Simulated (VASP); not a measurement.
The input files of a VASP run:

**INCAR**
```
SYSTEM  =  ZnSe
PREC  =  Accurate; ENCUT  =  400; LREAL  =  F
LASPH  =  T
EDIFF  =  1E-6; NELM  =  100; ALGO  =  Normal
LMAXMIX  =  4
ISMEAR  =  0; SIGMA  =  0.05
GGA  =  PE
LWAVE  =  T; LCHARG  =  F
```

File KPOINTS:
```
Automatic mesh
0
Gamma
6 6 4
0 0 0
```

### POSCAR
```
ZnSe
1.0
  4.0469456496   0.0000000000   0.0000000000
 -2.0234728248   3.5047577663   0.0000000000
  0.0000000000   0.0000000000   6.6462586149
Zn Se
2 2
Direct
  0.3333330000   0.6666670000   0.0005663676
  0.6666670000   0.3333330000   0.5005663676
  0.3333330000   0.6666670000   0.3744336324
  0.6666670000   0.3333330000   0.8744336324
```

POTCAR, in this order: Zn Se (PBE.64 set). Program: vasp_std.

Problem. Write an equivalent input for Quantum ESPRESSO's pw.x.

Solution. One equivalent input (not run):
```
&CONTROL
  calculation = 'scf'
  pseudo_dir = './pseudo'
  outdir = './out'
  tprnfor = .true.
  tstress = .true.
/
&SYSTEM
  ibrav = 0
  nat = 4
  ntyp = 2
  ecutwfc = 86
  occupations = 'smearing'
  smearing = 'gaussian'
  degauss = 0.003675
  input_dft = 'pbe'
/
&ELECTRONS
  conv_thr = 7.3e-08
  electron_maxstep = 100
/
ATOMIC_SPECIES
  Zn 65.380 Zn.upf
  Se 78.971 Se.upf
CELL_PARAMETERS angstrom
     4.0469456    0.0000000    0.0000000
    -2.0234728    3.5047578    0.0000000
     0.0000000    0.0000000    6.6462586
ATOMIC_POSITIONS crystal
  Zn   0.3333330  0.6666670  0.0005664
  Zn   0.6666670  0.3333330  0.5005664
  Se   0.3333330  0.6666670  0.3744336
  Se   0.6666670  0.3333330  0.8744336
K_POINTS automatic
  6 6 4 0 0 0
```
What does not carry over: the potentials are each code's own (VASP's PAW set, PseudoDojo norm-conserving files in pw.x), so ENCUT and ecutwfc are chosen apart and not converted; conv_thr bounds pw.x's estimated SCF error, while EDIFF bounds the energy change between steps.

The structure comes from a computed database's ZnSe entry (P6_3mc); how it stands against other phases isn't given here. It was relaxed first.
